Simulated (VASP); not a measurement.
Calculation: PBE GGA, VASP's PBE PAW potentials (set 64) (plane waves; VASP).

A VASP calculation is set up with these files.

**INCAR**
```
SYSTEM  =  TiN
PREC  =  Accurate; ENCUT  =  620; LREAL  =  F
LASPH  =  T
EDIFF  =  1E-6; NELM  =  100; ALGO  =  Normal
LMAXMIX  =  4
ISMEAR  =  1; SIGMA  =  0.1
GGA  =  PE
IBRION  =  2; NSW  =  40; ISIF  =  3
EDIFFG  =  -0.02
LWAVE  =  F; LCHARG  =  F
```

### KPOINTS
```
Automatic mesh
0
Gamma
15 15 15
0 0 0
```

### POSCAR
```
TiN
1
   -0.0000000000     2.1243941029     2.1243941029
    2.1243941029    -0.0000000000     2.1243941029
    2.1243941029     2.1243941029     0.0000000000
Ti N
1 1
Direct
  0.0000000000   0.0000000000   0.0000000000
  0.5000000000   0.5000000000   0.5000000000
```

POTCAR, in this order: Ti_sv N (PBE.64 set). Program: vasp_std.

What VASP printed:

File OSZICAR:
```
       N       E                     dE             d eps       ncg     rms          rms(c)
DAV:   1     0.157403221322E+03    0.15740E+03   -0.99347E+03  2880   0.191E+03
DAV:   2    -0.977861048971E+01   -0.16718E+03   -0.16083E+03  3008   0.451E+02
DAV:   3    -0.240812652791E+02   -0.14303E+02   -0.13717E+02  3616   0.128E+02
DAV:   4    -0.248000356602E+02   -0.71877E+00   -0.70997E+00  3984   0.269E+01
DAV:   5    -0.248192127803E+02   -0.19177E-01   -0.19174E-01  3724   0.401E+00    0.183E+01
DAV:   6    -0.199521596724E+02    0.48671E+01   -0.31893E+01  3584   0.722E+01    0.655E+00
DAV:   7    -0.196739327776E+02    0.27823E+00   -0.35366E+00  3492   0.245E+01    0.490E+00
DAV:   8    -0.197014546329E+02   -0.27522E-01   -0.88507E-01  3180   0.137E+01    0.273E+00
DAV:   9    -0.196471677994E+02    0.54287E-01   -0.13559E-01  3216   0.580E+00    0.126E+00
DAV:  10    -0.196407085276E+02    0.64593E-02   -0.80562E-02  3132   0.430E+00    0.504E-01
DAV:  11    -0.196393927900E+02    0.13157E-02   -0.62248E-03  3364   0.118E+00    0.153E-01
DAV:  12    -0.196392438411E+02    0.14895E-03   -0.88834E-04  3900   0.462E-01    0.348E-02
DAV:  13    -0.196392476258E+02   -0.37848E-05   -0.61056E-05  3612   0.102E-01    0.156E-02
DAV:  14    -0.196392472531E+02    0.37273E-06   -0.94330E-06  3056   0.412E-02
   1 F= -.19639247E+02 E0= -.19639358E+02  d E =-.196392E+02
```

File OUTCAR:
```
------------------------ aborting loop because EDIFF is reached ----------------------------------------
  FORCE on cell =-STRESS in cart. coord.  units (eV):
  Direction    XX          YY          ZZ          XY          YZ          ZX
  --------------------------------------------------------------------------------------
  Total       -0.0146526     -0.0146526     -0.0146526      0.0000000      0.0000000     -0.0000000
  in kB       -1.2243031     -1.2243031     -1.2243031      0.0000000      0.0000000     -0.0000000
  external PRESSURE =      -1.2243031 kB  Pullay stress =       0.0000000 kB
  volume of cell :       19.17
      direct lattice vectors                 reciprocal lattice vectors
     0.000000000  2.124394103  2.124394103    -0.235361226  0.235361226  0.235361226
     2.124394103  0.000000000  2.124394103     0.235361226 -0.235361226  0.235361226
     2.124394103  2.124394103  0.000000000     0.235361226  0.235361226 -0.235361226
 POSITION                                       TOTAL-FORCE (eV/Angst)
 -----------------------------------------------------------------------------------
      0.00000      0.00000      0.00000        -0.000000      0.000000      0.000000
      2.12439      2.12439      2.12439         0.000000     -0.000000     -0.000000
 -----------------------------------------------------------------------------------
    total drift:                                0.000000     -0.000000     -0.000000
  FREE ENERGIE OF THE ION-ELECTRON SYSTEM (eV)
  ---------------------------------------------------
  free  energy   TOTEN  =       -19.6392472531 eV

  energy  without entropy=      -19.6395807207  energy(sigma->0) =      -19.63935841

 reached required accuracy - stopping structural energy minimisation
```
(Selected blocks of OUTCAR.)

### OUTCAR
```
 val. band max:       11.3444939668   @ k =  -0.4667   0.2667   0.0667

 cond. band min:      11.4002550021   @ k =   0.1333   0.0000   0.0000


 Fermi energy:        11.3483440389

 k-point     1 :       0.0000    0.0000    0.0000
  band No.  band energies     occupation
      1     -46.5024      2.00000
      2     -22.4858      2.00000
      3     -22.4858      2.00000
      4     -22.4858      2.00000
      5      -5.6893      2.00000
      6       9.3451      2.00000
      7       9.3451      2.00000
      8       9.3451      2.00000
      9      10.7678      2.00000
     10      10.7678      2.00000
     11      10.7678      2.00000
     12      11.9496     -0.00000

 k-point     2 :       0.0667    0.0000    0.0000
  band No.  band energies     occupation
      1     -46.4984      2.00000
      2     -22.5144      2.00000
      3     -22.4882      2.00000
      4     -22.4882      2.00000
      5      -5.6037      2.00000
      6       8.8464      2.00000
      7       8.9751      2.00000
      8       8.9751      2.00000
      9      10.8960      2.00000
     10      10.8960      2.00000
     11      11.0201      2.00004
     12      12.3350     -0.00000

 k-point     3 :       0.1333    0.0000    0.0000
  band No.  band energies     occupation
      1     -46.4869      2.00000
      2     -22.5946      2.00000
      3     -22.4949      2.00000
      4     -22.4949      2.00000
      5      -5.3556      2.00000
      6       7.8411      2.00000
      7       8.2684      2.00000
      8       8.2684      2.00000
      9      11.1614      2.02384
     10      11.1614      2.02384
     11      11.4003      0.23918
     12      13.1923     -0.00000

 k-point     4 :       0.2000    0.0000    0.0000
  band No.  band energies     occupation
      1     -46.4700      2.00000
      2     -22.7109      2.00000
      3     -22.5049      2.00000
      4     -22.5049      2.00000
      5      -4.9726      2.00000
      6       6.7028      2.00000
...
```

The compound is TiN in the rock salt structure. It was relaxed first. The electron count is odd and the run is not spin-polarised, which forces a metal.
